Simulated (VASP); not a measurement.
```
SnTe
1.0
    0.00000     3.24969     3.14889
    3.23232     0.00000     3.14889
    3.23232     3.24969     0.00000
Sn Te
1 1
Cartesian
  0.00000   0.00000   0.00000
  3.31154   3.24969   3.14889
```

The base run (VASP): PBE GGA, plane waves, VASP's PBE PAW potentials (set 64). Numerical set-up: 400 eV cut-off, 7×7×7 Γ-centred mesh, Gaussian smearing of 0.050 eV, potentials Sn_d Te.

One setting is varied; ΔE counts from the base run. The base run took about 20 core-seconds. The timings are rough (shared machines, no repeats); factors under 2 mean little.

```json
[
 {"setting": "base run", "cost over the base run": "reference", "electronic steps": "12", "ΔE (meV/atom)": "0.0"},
 {"setting": "AMIX = 1.0, BMIX = 3.0, IMIX = 4", "cost over the base run": "within a factor of 2", "electronic steps": "13", "ΔE (meV/atom)": "0.0"},
 {"setting": "AMIX = 0.05, BMIX = 0.0001, IMIX = 4", "cost over the base run": "within a factor of 2", "electronic steps": "14", "ΔE (meV/atom)": "0.0"},
 {"setting": "AMIX = 0.05, BMIX = 3.0, IMIX = 4", "cost over the base run": "within a factor of 2", "electronic steps": "14", "ΔE (meV/atom)": "0.0"},
 {"setting": "AMIX = 1.0, BMIX = 1.0, IMIX = 1", "cost over the base run": "___", "electronic steps": "___", "ΔE (meV/atom)": "0.0"}
]
```

Q: Some entries are withheld; supply them.

A: 
- AMIX = 1.0, BMIX = 1.0, IMIX = 1, cost over the base run: about 4 times
- AMIX = 1.0, BMIX = 1.0, IMIX = 1, electronic steps: 42

Left out are runs that failed, have no time on record or changed the cell.

The compound is SnTe in the rock salt structure, which distorts at low temperature. The cell was not relaxed at this level, it is distorted from the ideal structure.
